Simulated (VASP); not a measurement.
These are PBEsol GGA with spin-orbit coupling, VASP's PBE PAW potentials (set 64) (plane waves; VASP) values and carry that method's errors.

A VASP calculation is set up with these files.

File POSCAR:
```
LaS
4.1600510
  0.0000000000   0.7071067158   0.7071067158
  0.7071067158   0.0000000000   0.7071067158
  0.7071067158   0.7071067158   0.0000000000
La S
1 1
Direct
  0.0000000000   0.0000000000   0.0000000000
  0.5000000000   0.5000000000   0.5000000000
```

### KPOINTS
```
Regular mesh
0
G
 7 7 7
0 0 0
```

INCAR:
```
SYSTEM = LaS
PREC = Accurate
ENCUT = 300
EDIFF = 1E-6
NELM = 100
ALGO = Normal
LREAL = .FALSE.
LASPH = .TRUE.
ISMEAR = -1
SIGMA = 0.1
GGA = PS
LMAXMIX = 6
LWAVE = .FALSE.
LCHARG = .FALSE.
ISIF = 2
LSORBIT = .TRUE.
LNONCOLLINEAR = .TRUE.
MAGMOM = 0.0 0.0 0.0 0.0 0.0 0.0
GGA_COMPAT = .FALSE.
LORBIT = 11
```

POTCAR, in this order: La S (PBE.64 set). Program: vasp_ncl.

### Question
What will the output report for the number of irreducible k-points (NKPTS), largest plane-wave count, number of space-group operations, FFT grid (NGX, NGY, NGZ)?

### Answer

```yaml
number of irreducible k-points (NKPTS): 20
largest_plane_wave_count: 1224
number_of_space_group_operations: 48
FFT grid (NGX, NGY, NGZ): 24 × 24 × 24
```

The structure comes from a computed database's LaS entry (Fm-3m); how it stands against other phases isn't given here. The cell was not relaxed at this level. The run is one of a series of settings (GGA_COMPAT = .FALSE., LNONCOLLINEAR = .TRUE., LSORBIT = .TRUE., MAGMOM = 0.0 0.0 0.0 0.0 0.0 0.0, program vasp_ncl against the base run), some of them coarse on purpose.
